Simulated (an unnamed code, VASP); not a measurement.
# LaBr3 in two plane-wave programs, part 2 of 2

Wanted: the spread between two codes on one cell, functional and k mesh. The cell is generated by rule, not measured, and may not be a known phase. The cell is taken from a series of runs on this material, whose earlier steps may have relaxed, scaled, displaced or heated it; both programs get it as it stands.

VASP 6.6.1 and the unnamed code.

So far: Starting point; VASP: zone-centre phonons, r2SCAN.

The structure was built from a prototype and need not be the compound's stable phase.

## (3) the unnamed code: zone-centre phonons, r2SCAN

Level of this step: the unnamed code beside VASP: Kohn-Sham DFT, plane waves, r2SCAN (unnamed code).

The unnamed code runs on its default PAW (the set named soft_2) files.

The same cell, functional and mesh now go to the unnamed code, which takes its cutoff from its data sets.

input.yaml reads:

```yaml
crystal:
  lattice:
    - [5.8714229559, 0.0, 0.0]
    - [0.0, 5.8714229559, 0.0]
    - [0.0, 0.0, 5.8714229559]
  atoms:
    - { symbol: La, position: [0.0, 0.0, 0.0] }
    - { symbol: Br, position: [0.5, 0.0, 0.0] }
    - { symbol: Br, position: [0.0, 0.5, 0.0] }
    - { symbol: Br, position: [0.0, 0.0, 0.5] }
kpoints:
  mp_grid: { grid: [6, 6, 6] }
hamiltonian:
  xc: r2scan
scf:
  occupations: { method: fixed }
output:
  eigenvalues: true
phonons:
  method: dfpt
  dielectric: true
  rigid_motions: translations
```

Launch:

```
$ dft run input.yaml --threads 4 --pin off --max-ram 7168MiB --backend cpu --events-out ev --progress --plain --runs-dir out
```

Numbers of over 12 decimals in the logs are rounded to 6 here.

Output:

```text
Engine: dft, aarch64-unknown-linux-gnu
Pseudopotentials: kind: paw
Pseudopotential: La, paw, valence charge 11, recommended cutoff 500 eV (meta_gga), La.paw
Pseudopotential: Br, paw, valence charge 7, recommended cutoff 500 eV (meta_gga), Br.paw
Functional definition: r2SCAN
  parameter k0 = 0.174
  parameter k1 = 0.065
  parameter a1 = 4.9479
  exchange = r2scan_x(k0 = k0, k1 = k1, a1 = a1)
  correlation = r2scan_c
Crystal: 4 atoms, lattice volume = 202.409 Å³
Basis set: ecut = 500 eV, 5137 PW (Γ), exchange–correlation on 225×225×225 points (125 copies of the dense FFT grid, shifted against one another)
Bands: 20, of which v1, the nominal top of the filled ones, is band 16 counted from 1 (15 counted from 0)
Symmetry: 48 space group operations
k-points: 80 of 216 (irreducible under 2 space group operations, time reversal used)
Non-local potential: La, projectors of the file, l = 0: 3, l = 1: 2, l = 2: 2, l = 3: 3
Non-local potential: Br, projectors of the file, l = 0: 2, l = 1: 2, l = 2: 2
PAW form: soft (Blöchl's): semilocal exchange-correlation on the pseudo side does not see the compensation charge
PAW frozen core: La, regenerated for the run's functional (the file was generated under x = pbe(κ = 0.804, μ = 0.219515), c = pbe(β = 0.066725))
PAW frozen core: Br, regenerated for the run's functional (the file was generated under x = pbe(κ = 0.804, μ = 0.219515), c = pbe(β = 0.066725))
PAW one-centre angular grid: La, 974 points (default); XC on 160 Gauss nodes
PAW one-centre angular grid: Br, 302 points (default); XC on 160 Gauss nodes
Initial density: superposition of atomic densities (neutral atoms: chi_scale 0, normalization atom), corrected by the library's trained network
Initial wavefunctions: pseudopotential atomic-orbital guess
Functional: x = r2scan, c = r2scan; τ floored in thin density (d = 2e-4 eV/Å³)
SCF iter   1: F=—  HF=-14651.898939 eV  |F-HF|=—  |Δ(HF+E_count)|=         —  Δρ=5.23e-3  dr2=1.27e-1  dr2_τ=1.32e-2  ethr=1.77e-3  ⟨swp⟩=4.8  Hψ=6880  notcnv=0  defer=39
preconditioner: auto → Resta (q_TF=auto, 2.006 Å⁻¹)  ε∞=2.7  [insulator: Δε(μ)=4.296 eV  Ē_g=11.017 eV  n_scr=26 (ndim 8)  ℏωp=14.3 eV  f_vac=0.275  ε∞_Penn≈2.7  vacuum switching on, ρ_ref=8.8e-3 e/Å³]
SCF iter   2: F=—  HF=-14651.902546 eV  |F-HF|=—  |Δ(HF+E_count)|=   3.61e-3  Δρ=1.51e-3  dr2=9.87e-3  dr2_τ=1.22e-3  ethr=3.97e-4  ⟨swp⟩=3.0  Hψ=4061  notcnv=0  defer=37
SCF iter   3: F=—  HF=-14651.903348 eV  |F-HF|=—  |Δ(HF+E_count)|=   8.02e-4  Δρ=4.88e-4  dr2=7.39e-4  dr2_τ=2.77e-5  ethr=3.09e-5  ⟨swp⟩=3.9  Hψ=3476  notcnv=0  defer=148
SCF iter   4: F=—  HF=-14651.903998 eV  |F-HF|=—  |Δ(HF+E_count)|=   6.50e-4  Δρ=8.84e-5  dr2=4.74e-5  dr2_τ=1.06e-6  ethr=2.31e-6  ⟨swp⟩=2.2  Hψ=3188  notcnv=0  defer=83
SCF iter   5: F=—  HF=-14651.904030 eV  |F-HF|=—  |Δ(HF+E_count)|=   3.19e-5  Δρ=2.28e-5  dr2=1.25e-6  dr2_τ=6.25e-8  ethr=1.48e-7  ⟨swp⟩=2.0  Hψ=2850  notcnv=0  defer=83
SCF iter   6: F=—  HF=-14651.903998 eV  |F-HF|=—  |Δ(HF+E_count)|=   3.16e-5  Δρ=4.01e-6  dr2=3.32e-8  dr2_τ=1.59e-9  ethr=3.92e-9  ⟨swp⟩=2.0  Hψ=2880  notcnv=0  defer=14
SCF iter   7: F=—  HF=-14651.903998 eV  |F-HF|=—  |Δ(HF+E_count)|=   5.85e-8  Δρ=5.52e-7  dr2=8.62e-10  dr2_τ=7.53e-11  ethr=1.04e-10  ⟨swp⟩=2.0  Hψ=2880  notcnv=0  defer=14
SCF iter   8: F=-14651.903998 eV  HF=-14651.903998 eV  |F-HF|=2.00e-11  |Δ(HF+E_count)|=  7.73e-10  Δρ=1.26e-7  dr2=3.92e-11  dr2_τ=1.33e-12  ethr=1.00e-12  ⟨swp⟩=12.7  Hψ=12031  notcnv=0
SCF 1 converged in 8 iterations: F = -14651.903998 eV  dr2 = 3.92e-11
  greatest PAW one-centre occupation: 0.967 electrons in one spin orbital (limit 2), on the La atom at site 0 (counted from 0), in its partial waves of l = 0
DFPT response loops at Γ: preconditioner auto → none (the input reference at scf.mixing.eps_inf says where Resta's filter doesn't serve); β = 0.50; Broyden in place of MSR1
── the response to a field inside a basis, on 6×6×6 k-points: an SCF that follows is theirs, and a resumed run solves both again ──
Bands: 17, of which v1, the nominal top of the filled ones, is band 16 counted from 1 (15 counted from 0)
k-points: 10 of 216
Initial density: handed on by an earlier stage of this run
Initial wavefunctions: pseudopotential atomic-orbital guess (no wavefunctions were taken with the density)
Eigensolver: Dense (10 Hₖ)
SCF iter   1: F=—  HF=-14651.886694 eV  |F-HF|=—  |Δ(HF+E_count)|=         —  Δρ=8.46e-5  dr2=3.31e-6  dr2_τ=2.61e-6  ethr=1.00e-1
preconditioner: auto → Resta (q_TF=auto, 2.006 Å⁻¹)  ε∞=2.9  [insulator: Δε(μ)=4.036 eV  Ē_g=10.421 eV  n_scr=26 (ndim 8)  ℏωp=14.3 eV  f_vac=0.274  ε∞_Penn≈2.9]
SCF iter   2: F=—  HF=-14651.886705 eV  |F-HF|=—  |Δ(HF+E_count)|=   1.05e-5  Δρ=4.59e-5  dr2=1.07e-6  dr2_τ=7.99e-7  ethr=1.04e-8
SCF iter   3: F=-14651.886708 eV  HF=-14651.886708 eV  |F-HF|=1.87e-8  |Δ(HF+E_count)|=   3.50e-6  Δρ=2.34e-6  dr2=1.32e-8  dr2_τ=2.16e-9  ethr=3.35e-9
SCF 1 converged in 3 iterations: F = -14651.886708 eV  dr2 = 1.32e-8
DFPT response loops at Γ: mixed as the last ones told, above
SCF converged after 8 iterations
Free energy (F): -14651.903998 eV
Harris-Foulkes:  -14651.903998 eV  (|F-HF|=2.00e-11)
Internal energy: -14651.903998 eV  (E = F + TS)
E sigma→0 (E₀):  -14651.903998 eV
Fermi energy:    -0.552502 eV
--- Per-component energies (eV) ---
  E_band       = -274.615165
  E_kinetic    = 591.644491
  E_local      = -1838.921271  (includes V_loc(G=0)·N_el)
  E_nonlocal   = 305.028862
  E_hartree    = 620.783898
  E_xc         = -884.310529
  E_vxc        = -504.130578  (∫ρ·V_xc dr)
  E_paw        = -12248.932234  (= ΣΔE_a)
  E_vpaw       = -95.898816  (= ΣTr[D̂ρ^β])
  E_aug_tail   = -0.000000  (compensation charges beyond the density's cutoff)
  E_vtau       = 26.094486  (kinetic-family band-sum trace: ∫τ·v_τ [+ j·A + Jᵃ·Aᵃ] dr)
  E_ewald      = -1196.791146
  E_core_change = -0.406069  (= ΣΔE_core)
  E_smearing   = -0.000000  (= −TS)
  E_closure    = 0.000000  (closes the sum)
  Σ components = -14651.903998   (vs F -14651.903998, Δ=0.00e0)
--- Band table (eV; the first three rows and the last of 80) ---
  k-point 0: bands = [... 12 lower, -1.0937, -1.0788, -1.0788, -1.0788, 3.4810, 3.4810, 3.4810, 3.4970]
  k-point 1: bands = [... 12 lower, -1.1664, -1.0956, -1.0859, -1.0859, 3.4852, 3.4887, 3.4887, 3.4997]
  k-point 2: bands = [... 12 lower, -1.3320, -1.1285, -1.0841, -1.0841, 3.4893, 3.4924, 3.4924, 3.5095]
  k-point 79: bands = [... 12 lower, -2.1250, -0.5525, -0.5525, -0.5525, 3.4364, 3.4364, 3.4364, 3.4416]
--- Phonons (Γ-DFPT): 3 representative perturbations + reference, on 80 of 216 k-points (Σ response iterations 19) ---
  k mesh reduced under 2 symmetry operations, with k and −k counted as one. Each operation leaves every solved perturbation unchanged. A smaller set is not considered because the functional reads the kinetic-energy density
  ASR residual: 4.602e-5 → 0.000e0 eV/Å²; symmetrization residual: 2.611e-5 eV/Å²
  ASR residual per site (eV/Å²): 1.32e-5 4.60e-5 4.60e-5 4.60e-5
  Γ frequencies (cm⁻¹): 0.00 0.00 0.00 27.30 27.30 27.30 40.13 40.13 40.13 148.17 148.17 148.17
  ε∞ (high-frequency dielectric tensor):
        2.840057     0.000000     0.000000
        0.000000     2.840057     0.000000
        0.000000     0.000000     2.840057
  ε⁰ (static dielectric tensor: ions relaxed, cell fixed):
       10.323352     0.000000    -0.000000
        0.000000    10.323352     0.000000
       -0.000000     0.000000    10.323352
  ε⁰ − ε∞ (ionic part):
        7.483295     0.000000    -0.000000
        0.000000     7.483295     0.000000
       -0.000000     0.000000     7.483295
  softest optical mode at Γ: 27.30 cm⁻¹; the repairs (sum rule, projections) moved no ω² at Γ by more than (1.11 cm⁻¹)²
  Born effective charges Z* (e; rows j = field, columns β = displacement):
    site 0:
         4.44149   -0.00000   -0.00000
         0.00000    4.44149    0.00000
        -0.00000    0.00000    4.44149
    site 1:
        -3.46689   -0.00000   -0.00000
         0.00000   -0.48730    0.00000
        -0.00000    0.00000   -0.48730
    site 2:
        -0.48730   -0.00000   -0.00000
         0.00000   -3.46689    0.00000
         0.00000    0.00000   -0.48730
    site 3:
        -0.48730    0.00000    0.00000
        -0.00000   -0.48730    0.00000
        -0.00000    0.00000   -3.46689
  Z* charge neutrality: 3.230e-3 e pre-enforcement
  solved inside a basis spanned on kpoints, on 6×6×6 k-points, its susceptibility summed on 10×10×10: ε∞ is read to err by 9.1e-3, Z* by 1.9e-2 e (field_mesh: kpoints solves on kpoints); Z* is corrected for what the basis lacks
  optical modes at Γ without the LO–TO term, one row a degenerate level:
      ω (cm⁻¹)  modes    IR ((D/Å)²/amu)
         27.30      3             0.0000
         40.13      3             2.0682
        148.17      3            18.5835
  optical modes at Γ + LO–TO along q̂ = [1.0000, 0.0000, 0.0000]:
      ω (cm⁻¹)  modes    IR ((D/Å)²/amu)
[...]
optical modes at Γ + LO–TO along q̂ = [0.0000, 1.0000, 0.0000]:
      ω (cm⁻¹)  modes    IR ((D/Å)²/amu)
[...]
52.67      1             0.1381
        148.17      2            12.3890
        215.25      1             6.7458
  optical modes at Γ + LO–TO along q̂ = [0.0000, 0.0000, 1.0000]:
      ω (cm⁻¹)  modes    IR ((D/Å)²/amu)
         27.30      3             0.0000
         40.13      2             1.3788
         52.67      1             0.1381
        148.17      2            12.3890
        215.25      1             6.7458
```

The job ended after 2.9 min (4 threads of Arm Neoverse V2, shared host; peak memory 4.3 GiB).

## (4) Differences

Known differences besides the potentials themselves: VASP keeps PBE cores, the unnamed code makes them for the functional; fixed occupations in the unnamed code, narrow Gaussian smearing in VASP; the cutoff is 500 eV in the unnamed code and 550 eV in VASP; VASP uses finite displacements, the unnamed code perturbation theory. Total energies have different zeros and are not compared.

Both answers:

| quantity | unnamed code | VASP | difference |
| --- | --- | --- | --- |
| optical mode 1 to 3 (cm⁻¹) | 27.3 | 30.1 | -2.8 |
| optical mode 4 to 6 (cm⁻¹) | 40.1 | 44.2 | -4.1 |
| optical mode 7 to 9 (cm⁻¹) | 148.2 | 147.7 | +0.29 % |

Modes are paired by rising frequency, not by their patterns, so a pair may set unlike modes beside each other; they are those without the splitting of longitudinal modes.

## (5) What came out

```
r.m.s. difference of the optical zone-centre modes, each program's sorted by frequency (zone-centre phonons, r2SCAN) : 2.9 cm⁻¹
```

The r.m.s. difference of the optical zone-centre modes, each program's sorted by frequency is 2.9 cm⁻¹ (zone-centre phonons, r2SCAN). How closely two codes agree says nothing of how well the functional describes the real material.

[Lines on the potential files, build, host, timing and source positions are cut from VASP's logs without a mark.]

[Logs are printed without paths, hosts, clocks, repeated set-up lines and the standing remarks that a program may print on its own settings, such as how far it seeks lower states.]

[Hosts, paths, dates, database ids (printed as entryN), source tags and the programs' standing remarks are cut or masked in the printed files.]

[VASP runs that did not converge can be left out without a line of their own.]
